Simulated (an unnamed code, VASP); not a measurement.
# W8C (C/W(110)) in two plane-wave programs, part 2 of 3

Wanted: the spread between two codes on one cell, functional and k mesh. Of the first pair: The structure shown is the start of the unnamed-code relaxation below; VASP solves that cell, so the two are compared at the walk's first step.

VASP 6.6.1 and the unnamed code.

So far: The starting structure; the unnamed code: relaxation, PBE.

## Step 3: VASP: single point, PBE, start cell, pair 1

Level of this step: PBE; plane waves and PAW (W, C) (VASP).

The same cell, functional, mesh and smearing now go to VASP, with its own data sets.

Lines of VASP's logs that name or quote its potential files are left out.

Input file INCAR:

```
SYSTEM = W8C
PREC = Accurate
ENCUT = 520
EDIFF = 1E-06
NELM = 120
ISMEAR = -1
SIGMA = 0.1
LREAL = .FALSE.
ALGO = Normal
GGA = PE
NBANDS = 70
LASPH = .TRUE.
LORBIT = 11
LWAVE = .FALSE.
LCHARG = .FALSE.
ISIF = 2
LDIPOL = .TRUE.
IDIPOL = 3
DIPOL = 0.5 0.5 0.486
LVHAR = .TRUE.
GGA_COMPAT = .FALSE.
NELMDL = -8
KPAR = 4
```

Input file POSCAR:

```
W8C
1.0
    4.4689148570     -3.1600000000      0.0000000000
    4.4689148570      3.1600000000      0.0000000000
    0.0000000000      0.0000000000     26.6226796578
W C
16 2
Direct
    0.9999999760      0.9999999760      0.3380576304
    0.2499999840      0.2499999840      0.4219882125
    0.9999999760      0.9999999760      0.5073416040
    0.2499999840      0.2499999840      0.5896837659
    0.9999999840      0.4999999840      0.3380576304
    0.2499999920      0.7499999920      0.4219882125
    0.9999999840      0.4999999840      0.5073416040
    0.2499999920      0.7499999920      0.5896837659
    0.4999999760      0.9999999760      0.3380576304
    0.7499999840      0.2499999840      0.4219882125
    0.4999999760      0.9999999760      0.5073416040
    0.7499999840      0.2499999840      0.5896837659
    0.4999999840      0.4999999840      0.3380576304
    0.7499999920      0.7499999920      0.4219882125
    0.4999999840      0.4999999840      0.5073416040
    0.7499999920      0.7499999920      0.5896837659
    0.4199999783      0.4199999783      0.6619423825
    0.9199999783      0.4199999783      0.6619423825
```

Input file KPOINTS:

```
Automatic mesh
0
Gamma
6 6 1
0 0 0
```

The projector-augmented-wave data sets are W and C (PBE family, release 64).

Command:

```console
> mpirun -np 4 vasp_std
```

Numbers of over 12 decimals in the logs are rounded to 6 here.

What it wrote:

```text
[banner, memory and clock lines left out]
running    4 mpi-ranks, on    1 nodes
 distrk:  each k-point on    1 cores,    4 groups
 distr:  one band on    1 cores,    1 groups

 POSCAR found type information on POSCAR W C
 POSCAR found :  2 types and      18 ions
|                                                                             |
|               ----> ADVICE to this user running VASP <----                  |
|                                                                             |
|     You have a (more or less) 'large supercell' and for larger cells it     |
|     might be more efficient to use real-space projection operators.         |
|     Therefore, try LREAL= Auto in the INCAR file.                           |
|     Mind: For very accurate calculation, you might also keep the            |
|     reciprocal projection scheme (i.e. LREAL=.FALSE.).                      |
|                                                                             |

 LDA part: xc-table for (Slater+PW92), standard interpolation
 POSCAR, INCAR and KPOINTS ok, starting setup
 FFT: planning ... GRIDC
 FFT: planning ... GRID_SOFT
 FFT: planning ... GRID
 WAVECAR not read
 entering main loop
       N       E                     dE             d eps       ncg     rms          rms(c)
DAV:   1     0.553251891774E+03    0.55325E+03   -0.38600E+04  2800   0.118E+03
DAV:   2    -0.142256519386E+03   -0.69551E+03   -0.65854E+03  4026   0.259E+02
DAV:   3    -0.216894636135E+03   -0.74638E+02   -0.71695E+02  3278   0.804E+01
DAV:   4    -0.222469155815E+03   -0.55745E+01   -0.54467E+01  4560   0.190E+01
DAV:   5    -0.222644845796E+03   -0.17569E+00   -0.17389E+00  4328   0.368E+00
DAV:   6    -0.222653077718E+03   -0.82319E-02   -0.81686E-02  4624   0.675E-01
DAV:   7    -0.222653510316E+03   -0.43260E-03   -0.42984E-03  4368   0.144E-01
DAV:   8    -0.222653542302E+03   -0.31986E-04   -0.31829E-04  4616   0.296E-02    0.757E+01
DAV:   9    -0.266238701339E+03   -0.43585E+02   -0.21143E+02  5068   0.442E+01    0.453E+01
DAV:  10    -0.804350498571E+03   -0.53811E+03   -0.71889E+03  5342   0.180E+02    0.829E+01
DAV:  11    -0.312122666869E+03    0.49223E+03   -0.15453E+03  4102   0.113E+02    0.416E+01
DAV:  12    -0.199181657542E+03    0.11294E+03   -0.54658E+02  4480   0.478E+01    0.213E+01
DAV:  13    -0.206248001721E+03   -0.70663E+01   -0.21007E+02  4568   0.309E+01    0.885E+00
DAV:  14    -0.209701313066E+03   -0.34533E+01   -0.38586E+01  4360   0.168E+01    0.103E+01
[...]
DAV:  38    -0.209089243533E+03   -0.37159E-04   -0.45702E-06  2760   0.679E-03    0.854E-03
DAV:  39    -0.209089267510E+03   -0.23977E-04   -0.22229E-06  2576   0.409E-03    0.837E-03
DAV:  40    -0.209089276045E+03   -0.85346E-05   -0.20332E-06  2232   0.566E-03    0.408E-03
DAV:  41    -0.209089282800E+03   -0.67551E-05   -0.12665E-06  2248   0.311E-03    0.149E-03
DAV:  42    -0.209089284818E+03   -0.20180E-05   -0.33198E-07  1808   0.235E-03    0.113E-03
DAV:  43    -0.209089286694E+03   -0.18764E-05   -0.18062E-07  1784   0.160E-03    0.213E-03
DAV:  44    -0.209089288043E+03   -0.13485E-05   -0.11315E-07  1760   0.116E-03    0.114E-03
DAV:  45    -0.209089288936E+03   -0.89265E-06   -0.10510E-07  1760   0.124E-03
   1 F= -.20908929E+03 E0= -.20890118E+03  d E =-.376216E+00
```

OUTCAR, selected parts (step 3):

```text
ion  position               nearest neighbor table
   1  1.000  1.000  0.338-  10 2.74   6 2.74   5 2.74   9 2.74   9 2.74   5 2.74  14 3.16   2 3.16
                            13 3.16  13 3.16
   2  0.250  0.250  0.422-   5 2.74   9 2.74   6 2.74  10 2.74  10 2.74   6 2.74   7 2.77  11 2.77
                            13 3.16   1 3.16  14 3.16  14 3.16  15 3.19   3 3.19
   3  1.000  1.000  0.507-  12 2.70   8 2.70   7 2.74  11 2.74  11 2.74   7 2.74  10 2.77   6 2.77
                            16 3.13   4 3.13  15 3.16  15 3.16  14 3.19   2 3.19
   4  0.250  0.250  0.590-  17 2.45  18 2.59   7 2.70  11 2.70   8 2.74  12 2.74  12 2.74   8 2.74
                            15 3.13   3 3.13  16 3.16  16 3.16
   5  1.000  0.500  0.338-   2 2.74  14 2.74   1 2.74  13 2.74  13 2.74   1 2.74  10 3.16   6 3.16
                             9 3.16   9 3.16
   6  0.250  0.750  0.422-  13 2.74   1 2.74   2 2.74  14 2.74  14 2.74   2 2.74  15 2.77   3 2.77
                             9 3.16   5 3.16  10 3.16  10 3.16  11 3.19   7 3.19
   7  1.000  0.500  0.507-   4 2.70  16 2.70   3 2.74  15 2.74  15 2.74   3 2.74   2 2.77  14 2.77
                            12 3.13   8 3.13  11 3.16  11 3.16  10 3.19   6 3.19
   8  0.250  0.750  0.590-  17 2.59  15 2.70   3 2.70   4 2.74  16 2.74  16 2.74   4 2.74  11 3.13
                             7 3.13  12 3.16  12 3.16
   9  0.500  1.000  0.338-   2 2.74  14 2.74  13 2.74   1 2.74   1 2.74  13 2.74   6 3.16  10 3.16
                             5 3.16   5 3.16
  10  0.750  0.250  0.422-  13 2.74   1 2.74  14 2.74   2 2.74   2 2.74  14 2.74  15 2.77   3 2.77
                             5 3.16   9 3.16   6 3.16   6 3.16   7 3.19  11 3.19
  11  0.500  1.000  0.507-   4 2.70  16 2.70  15 2.74   3 2.74   3 2.74  15 2.74   2 2.77  14 2.77
                             8 3.13  12 3.13   7 3.16   7 3.16   6 3.19  10 3.19
  12  0.750  0.250  0.590-  18 2.45  17 2.59  15 2.70   3 2.70  16 2.74   4 2.74   4 2.74  16 2.74
                             7 3.13  11 3.13   8 3.16   8 3.16
  13  0.500  0.500  0.338-  10 2.74   6 2.74   9 2.74   5 2.74   5 2.74   9 2.74   2 3.16  14 3.16
                             1 3.16   1 3.16
  14  0.750  0.750  0.422-   5 2.74   9 2.74  10 2.74   6 2.74   6 2.74  10 2.74   7 2.77  11 2.77
                             1 3.16  13 3.16   2 3.16   2 3.16   3 3.19  15 3.19
  15  0.500  0.500  0.507-  12 2.70   8 2.70  11 2.74   7 2.74   7 2.74  11 2.74  10 2.77   6 2.77
                             4 3.13  16 3.13   3 3.16   3 3.16   2 3.19  14 3.19
  16  0.750  0.750  0.590-  18 2.59   7 2.70  11 2.70  12 2.74   8 2.74   8 2.74  12 2.74   3 3.13
                            15 3.13   4 3.16   4 3.16
  17  0.420  0.420  0.662-   4 2.45  12 2.59   8 2.59
  18  0.920  0.420  0.662-  12 2.45   4 2.59  16 2.59

  LATTYP: Found a base centered orthorhombic cell.
 ALAT       =     6.3200000000
 B/A-ratio  =     1.4142135623
 C/A-ratio  =     4.2124493129

 Subroutine GETGRP returns: Found  1 space group operations
 (whereof  1 operations were pure point group operations)

The static configuration has the point symmetry C_1 .

 Found     20 irreducible k-points:

   k-points           NKPTS =     20   k-points in BZ     NKDIM =     20   number of bands    NBANDS=     70

   dimension x,y,z NGX =    42 NGY =   42 NGZ =  200
   dimension x,y,z NGXF=    84 NGYF=   84 NGZF=  400

   ENCUT  =  520.0 eV  38.22 Ry    6.18 a.u.  10.18 10.18 49.50*2*pi/ulx,y,z

   NELECT =     104.0000    total number of electrons

 k-points in reciprocal lattice and weights: Automatic mesh
   0.00000000  0.00000000  0.00000000       0.028
   0.16666667  0.00000000  0.00000000       0.056
  -0.00000000 -0.16666667  0.00000000       0.056
   0.33333333 -0.00000000  0.00000000       0.056
   0.00000000 -0.33333333  0.00000000       0.056
   0.50000000 -0.00000000  0.00000000       0.028
  -0.00000000  0.50000000  0.00000000       0.028
   0.16666667  0.16666667  0.00000000       0.056
   0.33333333  0.16666667  0.00000000       0.056
[...]
-0.33333333  0.33333333  0.00000000       0.056
   0.50000000  0.50000000  0.00000000       0.028

 dipolmoment           0.000000      0.000000      0.268603 electrons x Angstroem

 average (electrostatic) potential at core
       1 -46.5686       2 -46.6604       3 -46.5733       4 -46.5845       5 -46.5789
       6 -46.6545       7 -46.5690       8 -46.6522       9 -46.5686      10 -46.6604
      11 -46.5733      12 -46.5845      13 -46.5789      14 -46.6545      15 -46.5690
      16 -46.6522      17 -56.4219      18 -56.4219

 E-fermi :  -0.9013

 k-point     1 :       0.0000    0.0000    0.0000
  band No.  band energies     occupation
    ...
     43      -1.9209      1.99993
     44      -1.5653      1.99739
     45      -1.3542      1.97865
     46      -1.2444      1.93728
     47      -1.0304      1.56839
     48      -0.7912      0.49888
     49      -0.6466      0.14526
     50      -0.3082      0.00530
     51      -0.1207      0.00081
     52      -0.1151      0.00077
    ...

 k-point     2 :       0.1667    0.0000    0.0000
  band No.  band energies     occupation
    ...
     45      -1.5957      1.99807
     46      -1.4243      1.98935
     47      -1.2973      1.96257
     48      -1.0560      1.64882
     49      -0.9676      1.31971
     50      -0.6953      0.22614
     51      -0.6901      0.21584
     52      -0.4623      0.02450
     53      -0.3714      0.00994
     54      -0.1390      0.00098
    ...

 k-point     3 :      -0.0000   -0.1667    0.0000
  band No.  band energies     occupation
    ...
     45      -1.5402      1.99665
     46      -1.3144      1.96836
     47      -1.2427      1.93628
     48      -1.0014      1.46246
     49      -0.9688      1.32495
     50      -0.7382      0.32721
     51      -0.6265      0.12035
     52      -0.4625      0.02455
     53      -0.3479      0.00787
     54      -0.2367      0.00259
    ...

  Total      -15.6901892    -19.6429115    -20.2701785      2.2707835      0.7788579      0.9859170
  in kB      -33.4324217    -41.8548237    -43.1913950      4.8385518      1.6595789      2.1007773
  external PRESSURE =     -39.4928802 kB  Pullay stress =       0.0000000 kB

  energy-cutoff  :      520.00
  volume of cell :      751.92
      direct lattice vectors                 reciprocal lattice vectors
     4.468914857 -3.160000000  0.000000000     0.111883984 -0.158227848  0.000000000
     4.468914857  3.160000000  0.000000000     0.111883984  0.158227848  0.000000000
     0.000000000  0.000000000 26.622679658     0.000000000  0.000000000  0.037561959

 POSITION                                       TOTAL-FORCE (eV/Angst)
 -----------------------------------------------------------------------------------
      8.93783      0.00000      9.00000         0.010971      0.027342      0.537024
      2.23446      0.00000     11.23446         0.000452     -0.040395     -0.340289
      8.93783      0.00000     13.50679         0.061480     -0.015632     -0.344840
      2.23446      0.00000     15.69896         0.232908     -0.122409      2.573823
      6.70337     -1.58000      9.00000         0.003944     -0.005678      0.478964
      4.46891      1.58000     11.23446        -0.024277     -0.010798     -0.336888
      6.70337     -1.58000     13.50679        -0.103994      0.137096     -0.110391
      4.46891      1.58000     15.69896        -0.385856     -0.266911      1.326358
      6.70337      1.58000      9.00000         0.010971      0.027342      0.537024
      4.46891     -1.58000     11.23446         0.000452     -0.040395     -0.340289
      6.70337      1.58000     13.50679         0.061480     -0.015632     -0.344840
      4.46891     -1.58000     15.69896         0.232908     -0.122409      2.573823
      4.46891      0.00000      9.00000         0.003944     -0.005678      0.478964
      6.70337      0.00000     11.23446        -0.024277     -0.010798     -0.336888
      4.46891      0.00000     13.50679        -0.103994      0.137096     -0.110391
      6.70337      0.00000     15.69896        -0.385856     -0.266911      1.326358
      3.75389      0.00000     17.62268         0.204374      0.297386     -3.783760
      5.98835     -1.58000     17.62268         0.204374      0.297386     -3.783760
 -----------------------------------------------------------------------------------
    total drift:                                0.000697     -0.000087     -0.000182

  FREE ENERGIE OF THE ION-ELECTRON SYSTEM (eV)
  ---------------------------------------------------
  free  energy   TOTEN  =      -209.0892889356 eV

  energy  without entropy=     -208.7130726970  energy(sigma->0) =     -208.90118082

 vacuum level on the upper side and lower side of the slab         5.745         4.023

 total charge
# of ion       s       p       d       tot
------------------------------------------
    1        0.676   0.534   4.035   5.245
    2        0.675   0.698   4.162   5.535
    3        0.680   0.712   4.182   5.574
    4        0.656   0.629   4.072   5.357
    5        0.676   0.535   4.033   5.243
    6        0.676   0.698   4.163   5.536
    7        0.676   0.712   4.193   5.581
    8        0.663   0.563   4.062   5.288
    9        0.676   0.534   4.035   5.245
   10        0.675   0.698   4.162   5.535
   11        0.680   0.712   4.182   5.574
   12        0.656   0.629   4.072   5.357
   13        0.676   0.535   4.033   5.243
   14        0.676   0.698   4.163   5.536
   15        0.676   0.712   4.193   5.581
   16        0.663   0.563   4.062   5.288
   17        1.002   1.025   0.000   2.027
   18        1.002   1.025   0.000   2.027
--------------------------------------------------
tot         12.758  12.210  65.802  90.770

[... 3 further parts left out ...]
```

## Step 4: Comparison

Known differences besides the potentials themselves: the data sets hold 232 valence electrons in the unnamed code (on its default PAW (the set named soft_2) files) and 104 in VASP; the cutoff is 420 eV in the unnamed code and 520 eV in VASP. Total energies have different zeros and are not compared.

Forces on 7 of the 18 atoms, those with the largest forces and the largest differences (eV/Å; atoms numbered as in POSCAR):

```csv
atom,"unnamed code x, y, z","VASP x, y, z"
W1,"0.011, 0.028, 0.360","0.011, 0.027, 0.537"
W4,"0.235, -0.127, 2.756","0.233, -0.122, 2.574"
W8,"-0.391, -0.264, 1.522","-0.386, -0.267, 1.326"
W12,"0.235, -0.127, 2.756","0.233, -0.122, 2.574"
W16,"-0.391, -0.264, 1.522","-0.386, -0.267, 1.326"
C17,"0.208, 0.299, -3.766","0.204, 0.297, -3.784"
C18,"0.208, 0.299, -3.766","0.204, 0.297, -3.784"
```

The forces differ by 74 meV/Å r.m.s., which is 7.9 % of the r.m.s. force of 0.944 eV/Å (both taken over all components). Where the cell holds vacuum, a pressure given here is an average over it and none of the material.

## Step 5: What the set-up changes

Further runs change the set-up of one program: the unnamed code's method, potentials or start, or VASP's data sets, cutoff or form of LDA. The table gives that difference for each run.

| run | r.m.s. force difference (meV/Å) |
| --- | --- |
| as above | 74 |
| VASP with the data sets W_sv and C | 10 |

## Step 6: unnamed code: relaxation, PBE

This run makes the geometry at which the two programs are then compared.

The structure compared here is the end of the unnamed-code relaxation.

This is the run of step 2 again, met here at its other cell.

(Continued in part 3 of 3.)

[Lines on the potential files, build, host, timing and source positions are cut from VASP's logs without a mark.]

[Logs are printed without paths, hosts, clocks, repeated set-up lines and the standing remarks that a program may print on its own settings, such as how far it seeks lower states.]

[Hosts, paths, dates, database ids (printed as entryN), source tags and the programs' standing remarks are cut or masked in the printed files.]

[VASP runs that did not converge can be left out without a line of their own.]
